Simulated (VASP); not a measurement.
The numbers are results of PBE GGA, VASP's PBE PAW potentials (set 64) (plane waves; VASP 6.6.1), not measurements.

A VASP calculation is set up with these files.

### POSCAR
```
C35Si35
1.0
  4.6409808260  -8.0384148411   0.0000000000
  4.6409808260   8.0384148411   0.0000000000
  0.0000000000   0.0000000000  10.1276834096
Si C
35 35
direct
  0.0000000000   0.0000000000   0.0000000000
  0.0031450000   0.0028720000   0.5045530000
  0.2255280000   0.1185710000   0.7472430000
  0.1064330000   0.2189810000   0.2511020000
  0.0000000000   0.3333330000   0.0000000000
  0.0016030000   0.3288380000   0.4994230000
  0.2163130000   0.4406920000   0.7455420000
  0.1111110000   0.5555560000   0.2501800000
  0.0000000000   0.6666670000   0.0000000000
  0.0000000000   0.6666670000   0.5000000000
  0.2222220000   0.7777780000   0.7501800000
  0.1111110000   0.8888890000   0.2501800000
  0.3333330000   0.0000000000   0.0000000000
  0.3320320000   0.9967790000   0.5046000000
  0.5555560000   0.1111110000   0.7501800000
  0.4471060000   0.2213900000   0.2530200000
  0.3333330000   0.3333330000   0.0000000000
  0.5553980000   0.4487540000   0.7526830000
  0.4437890000   0.5587400000   0.2527090000
  0.3333330000   0.6666670000   0.0000000000
  0.3338860000   0.6627280000   0.4963180000
  0.5555560000   0.7777780000   0.7501800000
  0.4444440000   0.8888890000   0.2501800000
  0.6666670000   0.0000000000   0.0000000000
  0.6666670000   0.0000000000   0.5000000000
  0.8888890000   0.1111110000   0.7501800000
  0.7777780000   0.2222220000   0.2501800000
  0.6666670000   0.3333330000   0.0000000000
  0.6624610000   0.3323210000   0.5017520000
  0.8888890000   0.4444440000   0.7501800000
  0.7777780000   0.5555560000   0.2501800000
  0.6666670000   0.6666670000   0.0000000000
  0.6631690000   0.6686300000   0.4957080000
  0.8888890000   0.7777780000   0.7501800000
  0.7777780000   0.8888890000   0.2501800000
  0.0000000000   0.0000000000   0.8121600000
  0.0000000000   0.0000000000   0.3121600000
  0.1111110000   0.2222220000   0.0632900000
  0.0000000000   0.3333330000   0.8121600000
  0.0000000000   0.3333330000   0.3121600000
  0.2193030000   0.4385540000   0.5596480000
  0.1111110000   0.5555560000   0.0632900000
  0.0000000000   0.6666670000   0.8121600000
  0.0000000000   0.6666670000   0.3121600000
  0.2222220000   0.7777780000   0.5632900000
  0.1111110000   0.8888890000   0.0632900000
  0.3333330000   0.0000000000   0.8121600000
  0.3333330000   0.0000000000   0.3121600000
  0.5555560000   0.1111110000   0.5632900000
  0.4444440000   0.2222220000   0.0632900000
  0.3344620000   0.3336480000   0.8087610000
  0.3342270000   0.3294280000   0.3148170000
  0.5546560000   0.4409730000   0.5601690000
  0.4444440000   0.5555560000   0.0632900000
  0.3333330000   0.6666670000   0.8121600000
  0.3333330000   0.6666670000   0.3121600000
  0.5555560000   0.7777780000   0.5632900000
  0.4444440000   0.8888890000   0.0632900000
  0.6666670000   0.0000000000   0.8121600000
  0.6666670000   0.0000000000   0.3121600000
  0.8888890000   0.1111110000   0.5632900000
  0.7777780000   0.2222220000   0.0632900000
  0.6666670000   0.3333330000   0.8121600000
  0.6666670000   0.3333330000   0.3121600000
  0.8888890000   0.4444440000   0.5632900000
  0.7777780000   0.5555560000   0.0632900000
  0.6666670000   0.6666670000   0.8121600000
  0.6666670000   0.6666670000   0.3121600000
  0.8888890000   0.7777780000   0.5632900000
  0.7777780000   0.8888890000   0.0632900000
```

**KPOINTS**
```
Automatic mesh
0
Gamma
1 1 1
0 0 0
```

INCAR:
```
ALGO = Fast
EDIFF = 1E-5
EDIFFG = -0.03
ENCUT = 400
GGA = PE
IBRION = 2
ISIF = 2
ISMEAR = 0
ISPIN = 2
ISYM = 0
LASPH = .TRUE.
LCHARG = .FALSE.
LORBIT = 10
LREAL = Auto
LWAVE = .TRUE.
MAGMOM = 70*0.0143
NELECT = 279.0
NELM = 100
NELMIN = 4
NSW = 60
NUPDOWN = 1
PREC = Normal
SIGMA = 0.05
SYSTEM = C35Si35
```

POTCAR, in this order: Si C (PBE.64 set). Program: vasp_gam.

### Question
What will the output report for the largest plane-wave count and the FFT grid (NGX, NGY, NGZ)?

### Answer

```json
{
  "largest_plane_wave_count": "6857",
  "FFT grid (NGX, NGY, NGZ)": "48 × 48 × 50"
}
```

The cell is a supercell with a defect, built from SiC (4h): vac_Si-vac_C, charge +1.
